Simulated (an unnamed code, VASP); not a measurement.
# PtSe2: VASP beside the unnamed code

One calculation is typed for both programs; each brings its own data sets. How far apart do they land? The cell is taken from a series of runs on this material, whose earlier steps may have relaxed, scaled, displaced or heated it; both programs get it as it stands.

Program: the unnamed code. Level of theory: plane waves, with VASP 6.6.1 beside it; LDA. Results are calculated unless marked as measured.

## Step 1: Set-up

The cell holds 3 atoms: 1 Pt and 2 Se. Its edges and angles: a = 3.530 Å, b = 3.530 Å, c = 30.460 Å, α = 90.0°, β = 90.0°, γ = 120.0°. It derives from PtSe2. Vacuum lies along c.

As a file:

```cif
data_structure
_symmetry_space_group_name_H-M 'P 1'
_symmetry_Int_Tables_number 1
_cell_length_a 3.5301
_cell_length_b 3.5301
_cell_length_c 30.4600
_cell_angle_alpha 90.000
_cell_angle_beta 90.000
_cell_angle_gamma 120.000
_cell_volume 328.73
loop_
_atom_site_label
_atom_site_type_symbol
_atom_site_fract_x
_atom_site_fract_y
_atom_site_fract_z
_atom_site_occupancy
Pt1 Pt 0.33333 0.66667 0.32830 1
Se2 Se 0.66667 0.33333 0.37671 1
Se3 Se 0.66667 0.33333 0.27989 1
```

## Step 2: VASP: zone-centre phonons, LDA

Second derivatives magnify differences that forces hide, and they need a tight electronic threshold.

Lines of VASP's logs that name or quote its potential files are left out.

File INCAR:

```
SYSTEM = PtSe2
PREC = Accurate
ENCUT = 500
EDIFF = 1E-08
NELM = 120
ISMEAR = 1
SIGMA = 0.2
LREAL = .FALSE.
ALGO = Normal
GGA = PW92
NBANDS = 17
LASPH = .TRUE.
LORBIT = 11
LWAVE = .FALSE.
LCHARG = .FALSE.
ISIF = 2
IBRION = 8
GGA_COMPAT = .FALSE.
NELMDL = -8
KPAR = 2
```

File POSCAR:

```
PtSe2
1.0
    3.5301370670      0.0000000000      0.0000000000
   -1.7650685335      3.0571883788      0.0000000000
    0.0000000000      0.0000000000     30.4600000000
Pt Se
1 2
Direct
    0.3333333333      0.6666666667      0.3282994091
    0.6666666666      0.3333333334      0.3767134983
    0.6666666666      0.3333333334      0.2798853198
```

File KPOINTS:

```
Automatic mesh
0
Gamma
18 18 1
0 0 0
```

PAW data sets: Pt and Se (LDA family, release 64).

Run with:

```bash
$ mpirun -np 2 vasp_std
```

Numbers of over 12 decimals in the logs are rounded to 6 here.

Output:

```text
[banner, memory and clock lines left out]
running    2 mpi-ranks, on    1 nodes
 distrk:  each k-point on    1 cores,    2 groups
 distr:  one band on    1 cores,    1 groups

 POSCAR found type information on POSCAR PtSe
 POSCAR found :  2 types and       3 ions
|                                                                             |
|               ----> ADVICE to this user running VASP <----                  |
|                                                                             |
|     You enforced a specific xc type in the INCAR file but a different       |
|     [... a line on the potential file left out ...]
|     I HOPE YOU KNOW WHAT YOU ARE DOING!                                     |
|                                                                             |

 LDA part: xc-table for (Slater(with rela. corr.)+PW92), standard interpolation
 POSCAR, INCAR and KPOINTS ok, starting setup
 FFT: planning ... GRIDC
 FFT: planning ... GRID_SOFT
 FFT: planning ... GRID
 WAVECAR not read
 entering main loop
       N       E                     dE             d eps       ncg     rms          rms(c)
DAV:   1     0.172870613411E+03    0.17287E+03   -0.67904E+03  1258   0.883E+02
DAV:   2     0.301575805517E+01   -0.16985E+03   -0.16172E+03  2095   0.161E+02
DAV:   3    -0.157397582704E+02   -0.18756E+02   -0.18575E+02  1571   0.678E+01
DAV:   4    -0.160613033687E+02   -0.32155E+00   -0.31861E+00  1699   0.104E+01
DAV:   5    -0.160668934379E+02   -0.55901E-02   -0.55862E-02  1735   0.128E+00
DAV:   6    -0.160670649005E+02   -0.17146E-03   -0.17146E-03  1777   0.211E-01
DAV:   7    -0.160670706998E+02   -0.57993E-05   -0.57996E-05  1867   0.321E-02
DAV:   8    -0.160670708225E+02   -0.12267E-06   -0.12255E-06  1786   0.359E-03    0.147E+01
DAV:   9    -0.156420292679E+02    0.42504E+00   -0.38582E+00  1623   0.154E+01    0.899E+00
DAV:  10    -0.156298347372E+02    0.12195E-01   -0.20936E+00  1477   0.135E+01    0.350E+00
DAV:  11    -0.154443334663E+02    0.18550E+00   -0.54144E-01  1398   0.655E+00    0.375E-01
DAV:  12    -0.154459081506E+02   -0.15747E-02   -0.36866E-02  1621   0.123E+00    0.219E-01
DAV:  13    -0.154457505873E+02    0.15756E-03   -0.92580E-04  1656   0.230E-01    0.144E-01
DAV:  14    -0.154456873651E+02    0.63222E-04   -0.21845E-04  1542   0.104E-01    0.552E-02
[...]
DAV:  23    -0.154457279450E+02   -0.88263E-06   -0.25405E-08  1204   0.422E-04    0.145E-04
DAV:  24    -0.154457281326E+02   -0.18761E-06   -0.31288E-09  1327   0.204E-04    0.727E-05
DAV:  25    -0.154457283110E+02   -0.17839E-06   -0.35457E-09  1254   0.142E-04    0.319E-05
DAV:  26    -0.154457283453E+02   -0.34308E-07    0.59831E-10  1353   0.427E-05    0.107E-05
DAV:  27    -0.154457283953E+02   -0.50051E-07    0.35345E-10  1276   0.413E-05    0.182E-05
DAV:  28    -0.154457284098E+02   -0.14402E-07    0.67948E-10  1292   0.303E-05    0.550E-06
DAV:  29    -0.154457284199E+02   -0.10197E-07    0.69756E-10  1285   0.160E-05    0.346E-06
DAV:  30    -0.154457284217E+02   -0.17526E-08    0.72305E-10  1065   0.983E-06
   1 F= -.15445728E+02 E0= -.15445465E+02  d E =-.790697E-03
 Linear response reoptimize wavefunctions to high precision
DAV:   1    -0.154457284238E+02   -0.20902E-08    0.71464E-10  1051   0.749E-06
DAV:   2    -0.154457284238E+02   -0.43656E-10    0.72592E-10  1122   0.140E-06
 Linear response DOF=           4
 Linear response progress:
  Degree of freedom:   1/  4
       N       E                     dE             d eps       ncg     rms          rms(c)
RMM:   1    -0.257566459617E+00   -0.25757E+00   -0.28086E-01  9964   0.327E+00
RMM:   2    -0.251100471759E+00    0.64660E-02   -0.76351E-03  8557   0.496E-01    0.185E-01
RMM:   3    -0.251066847046E+00    0.33625E-04   -0.35489E-04  8665   0.109E-01    0.112E-01
RMM:   4    -0.251599522560E+00   -0.53268E-03   -0.54789E-04  9029   0.124E-01    0.212E-02
RMM:   5    -0.251575406553E+00    0.24116E-04   -0.29615E-05  8978   0.346E-02    0.810E-03
RMM:   6    -0.251578240645E+00   -0.28341E-05   -0.51179E-06  9301   0.110E-02    0.153E-03
RMM:   7    -0.251567150334E+00    0.11090E-04   -0.58763E-06  9507   0.529E-03    0.932E-04
RMM:   8    -0.251561173363E+00    0.59770E-05   -0.63858E-06  9411   0.149E-03    0.132E-04
RMM:   9    -0.251560114951E+00    0.10584E-05   -0.12914E-06 10097   0.355E-04    0.636E-05
RMM:  10    -0.251559503050E+00    0.61190E-06   -0.52758E-07  9839   0.114E-04    0.192E-05
RMM:  11    -0.251559706210E+00   -0.20316E-06   -0.17416E-07 10336   0.469E-05    0.115E-05
RMM:  12    -0.251559815582E+00   -0.10937E-06   -0.62120E-08  9979   0.272E-05    0.371E-06
RMM:  13    -0.251559851811E+00   -0.36229E-07   -0.18300E-08 10174   0.214E-05    0.822E-07
RMM:  14    -0.251559845329E+00    0.64822E-08   -0.20997E-08  8962   0.165E-05    0.541E-07
 first order change of Fermi-energy   0.15212E-03
 force on displaced ion       1 direction 1 :  -5.952  -0.006   0.000
 Linear response progress:
  Degree of freedom:   2/  4
       N       E                     dE             d eps       ncg     rms          rms(c)
RMM:   1    -0.297946315328E+00   -0.29795E+00   -0.26464E-01  2405   0.325E+00
RMM:   2    -0.289984668831E+00    0.79616E-02   -0.79561E-03  1984   0.560E-01    0.233E-01
RMM:   3    -0.290044675796E+00   -0.60007E-04   -0.14073E-03  2250   0.159E-01    0.152E-01
RMM:   4    -0.289787505218E+00    0.25717E-03   -0.71818E-04  2199   0.105E-01    0.103E-01
RMM:   5    -0.290072454066E+00   -0.28495E-03   -0.18707E-04  2175   0.683E-02    0.790E-03
RMM:   6    -0.290072570217E+00   -0.11615E-06   -0.42730E-06  2168   0.138E-02    0.395E-03
RMM:   7    -0.290068617018E+00    0.39532E-05   -0.11135E-06  2185   0.626E-03    0.103E-03
RMM:   8    -0.290063682691E+00    0.49343E-05   -0.22122E-07  2194   0.183E-03    0.598E-04
RMM:   9    -0.290060730978E+00    0.29517E-05   -0.14919E-07  2262   0.612E-04    0.130E-04
RMM:  10    -0.290061431918E+00   -0.70094E-06   -0.36463E-07  2277   0.180E-04    0.902E-05
RMM:  11    -0.290062007802E+00   -0.57588E-06   -0.10608E-06  2233   0.380E-04    0.500E-05
RMM:  12    -0.290061902210E+00    0.10559E-06   -0.64385E-07  2328   0.149E-04    0.430E-05
RMM:  13    -0.290061654541E+00    0.24767E-06    0.13998E-08  2318   0.111E-04    0.160E-05
RMM:  14    -0.290061644048E+00    0.10493E-07   -0.40714E-07  2369   0.106E-04    0.128E-05
RMM:  15    -0.290061596997E+00    0.47051E-07   -0.15324E-07  2344   0.541E-05    0.692E-06
RMM:  16    -0.290061618565E+00   -0.21568E-07   -0.19596E-07  2351   0.382E-05    0.311E-06
RMM:  17    -0.290061657002E+00   -0.38438E-07    0.19639E-09  2318   0.333E-05    0.362E-06
RMM:  18    -0.290061647546E+00    0.94561E-08    0.33479E-08  2198   0.225E-05    0.106E-06
 first order change of Fermi-energy   0.19386E-03
 force on displaced ion       1 direction 3 :   0.000  -0.000  -6.919
 Linear response progress:
  Degree of freedom:   3/  4
       N       E                     dE             d eps       ncg     rms          rms(c)
RMM:   1    -0.736404646509E-01   -0.73640E-01    0.47688E-02 13503   0.150E+00
RMM:   2    -0.727304812034E-01    0.90998E-03   -0.21777E-03  8613   0.242E-01    0.966E-02
RMM:   3    -0.726624049765E-01    0.68076E-04   -0.93317E-05  9143   0.520E-02    0.551E-02
RMM:   4    -0.726348672307E-01    0.27538E-04   -0.27112E-05  9548   0.304E-02    0.765E-03
RMM:   5    -0.726352572916E-01   -0.39006E-06   -0.15635E-06  9925   0.703E-03    0.169E-03
RMM:   6    -0.726344247563E-01    0.83254E-06   -0.50135E-07 10156   0.211E-03    0.583E-04
RMM:   7    -0.726341020399E-01    0.32272E-06    0.41203E-07 10065   0.601E-04    0.328E-04
RMM:   8    -0.726336398897E-01    0.46215E-06    0.19854E-07 10078   0.280E-04    0.600E-05
RMM:   9    -0.726336061028E-01    0.33787E-07   -0.93112E-09 10318   0.814E-05    0.251E-05
RMM:  10    -0.726336230025E-01   -0.16900E-07   -0.21151E-08 10129   0.395E-05    0.898E-06
RMM:  11    -0.726336325188E-01   -0.95162E-08   -0.21066E-08 10282   0.240E-05    0.267E-06
 first order change of Fermi-energy  -0.42525E-04
 force on displaced ion       2 direction 1 :  -3.348  -0.001  -0.001
 Linear response progress:
  Degree of freedom:   4/  4
       N       E                     dE             d eps       ncg     rms          rms(c)
RMM:   1    -0.120699470239E+00   -0.12070E+00    0.51983E-02  2807   0.148E+00
RMM:   2    -0.119576394611E+00    0.11231E-02   -0.21923E-03  2026   0.265E-01    0.247E-01
RMM:   3    -0.119368105882E+00    0.20829E-03   -0.37897E-04  2212   0.875E-02    0.147E-01
RMM:   4    -0.119473252030E+00   -0.10515E-03   -0.77324E-04  2305   0.108E-01    0.106E-01
RMM:   5    -0.119115790810E+00    0.35746E-03   -0.22107E-04  2231   0.582E-02    0.830E-03
RMM:   6    -0.119120458673E+00   -0.46679E-05   -0.42685E-06  2229   0.119E-02    0.323E-03
RMM:   7    -0.119123801876E+00   -0.33432E-05   -0.70368E-07  2222   0.451E-03    0.152E-03
RMM:   8    -0.119123656186E+00    0.14569E-06   -0.11774E-07  2250   0.167E-03    0.471E-04
RMM:   9    -0.119123874654E+00   -0.21847E-06   -0.64499E-08  2250   0.472E-04    0.219E-04
RMM:  10    -0.119124267774E+00   -0.39312E-06   -0.18025E-07  2253   0.320E-04    0.101E-04
RMM:  11    -0.119125383987E+00   -0.11162E-05   -0.53264E-07  2220   0.285E-04    0.647E-05
RMM:  12    -0.119126172837E+00   -0.78885E-06   -0.19094E-07  2331   0.222E-04    0.341E-05
RMM:  13    -0.119126590114E+00   -0.41728E-06   -0.16115E-07  2282   0.141E-04    0.159E-05
RMM:  14    -0.119126692347E+00   -0.10223E-06   -0.17823E-07  2348   0.855E-05    0.870E-06
RMM:  15    -0.119126704617E+00   -0.12271E-07    0.92443E-08  2327   0.528E-05    0.549E-06
RMM:  16    -0.119126726504E+00   -0.21886E-07    0.30873E-08  2374   0.468E-05    0.212E-06
RMM:  17    -0.119126734115E+00   -0.76112E-08   -0.30782E-09  2159   0.263E-05    0.156E-06
 first order change of Fermi-energy  -0.70355E+00
 force on displaced ion       2 direction 3 :   0.000  -0.000  -7.942
 Linear response finished
```

Parts of OUTCAR (step 2):

```text
ion  position               nearest neighbor table
   1  0.333  0.667  0.328-   2 2.52   2 2.52   2 2.52   3 2.52   3 2.52   3 2.52
   2  0.667  0.333  0.377-   1 2.52   1 2.52   1 2.52
   3  0.667  0.333  0.280-   1 2.52   1 2.52   1 2.52

  LATTYP: Found a hexagonal cell.
 ALAT       =     3.5301370670
 C/A-ratio  =     8.6285601442

 Subroutine GETGRP returns: Found 12 space group operations
 (whereof  6 operations were pure point group operations)

The static configuration has the point symmetry C_3v.
 The point group associated with its full space group is D_3h.

 Found     37 irreducible k-points:

   k-points           NKPTS =     37   k-points in BZ     NKDIM =     37   number of bands    NBANDS=     17

   dimension x,y,z NGX =    28 NGY =   28 NGZ =  224
   dimension x,y,z NGXF=    56 NGYF=   56 NGZF=  448

   ENCUT  =  500.0 eV  36.75 Ry    6.06 a.u.   6.44  6.44 55.54*2*pi/ulx,y,z

   NELECT =      22.0000    total number of electrons

 k-points in reciprocal lattice and weights: Automatic mesh
   0.00000000  0.00000000  0.00000000       0.003
   0.05555556  0.00000000  0.00000000       0.019
   0.11111111  0.00000000  0.00000000       0.019
   0.16666667  0.00000000  0.00000000       0.019
   0.22222222  0.00000000  0.00000000       0.019
   0.27777778  0.00000000  0.00000000       0.019
   0.33333333  0.00000000  0.00000000       0.019
   0.38888889  0.00000000  0.00000000       0.019
   0.44444444  0.00000000  0.00000000       0.019
[...]
0.33333333  0.27777778  0.00000000       0.037
   0.33333333  0.33333333  0.00000000       0.006

 average (electrostatic) potential at core
       1 -77.6092       2 -68.2833       3 -68.2834

  Total        0.1257882      0.1257882      0.1170266      0.0000000      0.0000000      0.0000000
  in kB        0.6130656      0.6130656      0.5703632      0.0000000      0.0000000      0.0000000
  external PRESSURE =       0.5988314 kB  Pullay stress =       0.0000000 kB

  energy-cutoff  :      500.00
  volume of cell :      328.73
      direct lattice vectors                 reciprocal lattice vectors
     3.530137067  0.000000000  0.000000000     0.283275120  0.163548967  0.000000000
    -1.765068534  3.057188379  0.000000000     0.000000000  0.327097933  0.000000000
     0.000000000  0.000000000 30.460000000     0.000000000  0.000000000  0.032829941

 POSITION                                       TOTAL-FORCE (eV/Angst)
 -----------------------------------------------------------------------------------
     -0.00000      2.03813     10.00000         0.000000      0.000000      0.000000
      1.76507      1.01906     11.47469        -0.000000     -0.000000      0.044366
      1.76507      1.01906      8.52531        -0.000000      0.000000     -0.044366
 -----------------------------------------------------------------------------------
    total drift:                                0.000000     -0.000000      0.000008

 Eigenvectors and eigenvalues of the dynamical matrix
 ----------------------------------------------------

   1 f  =    6.199622 THz    38.953375 2PiTHz  206.797137 cm-1    25.639566 meV
             X         Y         Z           dx          dy          dz
     -0.000000  2.038126 10.000000     0.000000    0.000000    0.000000
      1.765069  1.019063 11.474693     0.000000    0.000000   -0.707107
      1.765069  1.019063  8.525307    -0.000000   -0.000000    0.707107

   2 f  =    4.404212 THz    27.672478 2PiTHz  146.908688 cm-1    18.214348 meV
             X         Y         Z           dx          dy          dz
     -0.000000  2.038126 10.000000     0.000000    0.000000    0.668504
      1.765069  1.019063 11.474693     0.000000   -0.000000   -0.525881
      1.765069  1.019063  8.525307    -0.000000   -0.000000   -0.525881

   3 f  =    4.082717 THz    25.652470 2PiTHz  136.184792 cm-1    16.884755 meV
             X         Y         Z           dx          dy          dz
     -0.000000  2.038126 10.000000     0.668833    0.000003   -0.000000
      1.765069  1.019063 11.474693    -0.525672   -0.000003    0.000000
      1.765069  1.019063  8.525307    -0.525672   -0.000003    0.000000

   4 f  =    4.082717 THz    25.652470 2PiTHz  136.184792 cm-1    16.884755 meV
             X         Y         Z           dx          dy          dz
     -0.000000  2.038126 10.000000     0.000003   -0.668833    0.000000
      1.765069  1.019063 11.474693    -0.000003    0.525672   -0.000000
      1.765069  1.019063  8.525307    -0.000003    0.525672   -0.000000

   5 f  =    3.392802 THz    21.317606 2PiTHz  113.171706 cm-1    14.031497 meV
             X         Y         Z           dx          dy          dz
     -0.000000  2.038126 10.000000     0.000000    0.000000    0.000000
      1.765069  1.019063 11.474693    -0.707107   -0.000001   -0.000000
      1.765069  1.019063  8.525307     0.707107    0.000001   -0.000000

   6 f  =    3.392802 THz    21.317606 2PiTHz  113.171706 cm-1    14.031497 meV
             X         Y         Z           dx          dy          dz
     -0.000000  2.038126 10.000000    -0.000000    0.000000   -0.000000
      1.765069  1.019063 11.474693    -0.000001    0.707107    0.000000
      1.765069  1.019063  8.525307     0.000001   -0.707107   -0.000000

   7 f/i=    0.000116 THz     0.000726 2PiTHz    0.003853 cm-1     0.000478 meV
             X         Y         Z           dx          dy          dz
     -0.000000  2.038126 10.000000     0.367839   -0.646032   -0.000000
      1.765069  1.019063 11.474693     0.234007   -0.410986   -0.000000
      1.765069  1.019063  8.525307     0.234007   -0.410986   -0.000000

   8 f/i=    0.000116 THz     0.000726 2PiTHz    0.003853 cm-1     0.000478 meV
             X         Y         Z           dx          dy          dz
     -0.000000  2.038126 10.000000    -0.646032   -0.367839    0.000000
      1.765069  1.019063 11.474693    -0.410986   -0.234007    0.000000
      1.765069  1.019063  8.525307    -0.410986   -0.234007    0.000000

   9 f/i=    0.002071 THz     0.013012 2PiTHz    0.069080 cm-1     0.008565 meV
             X         Y         Z           dx          dy          dz
     -0.000000  2.038126 10.000000    -0.000000    0.000000   -0.743708
      1.765069  1.019063 11.474693    -0.000000    0.000000   -0.472704
      1.765069  1.019063  8.525307    -0.000000    0.000000   -0.472704

 ELASTIC MODULI CONTR FROM IONIC RELAXATION (kBar)
 Direction    XX          YY          ZZ          XY          YZ          ZX
 --------------------------------------------------------------------------------
 XX        -202.9093    -93.7658   -196.9212      0.0000      0.0000      0.0000
 YY         -93.7658   -202.9093   -196.9212     -0.0000      0.0000     -0.0000
 ZZ        -196.9212   -196.9212   -261.4172     -0.0000      0.0000      0.0000
 XY           0.0000     -0.0000     -0.0000    -54.5717     -0.0000      0.0000
 YZ           0.0000      0.0000      0.0000     -0.0000    -74.0340      0.0000
 ZX           0.0000     -0.0000      0.0000      0.0000      0.0000    -76.4749
 --------------------------------------------------------------------------------
```

[end of part 1 of 2]

[Lines on the potential files, build, host, timing and source positions are cut from VASP's logs without a mark.]

[Logs are printed without paths, hosts, clocks, repeated set-up lines and the standing remarks that a program may print on its own settings, such as how far it seeks lower states.]

[Hosts, paths, dates, database ids (printed as entryN), source tags and the programs' standing remarks are cut or masked in the printed files.]

[VASP runs that did not converge can be left out without a line of their own.]
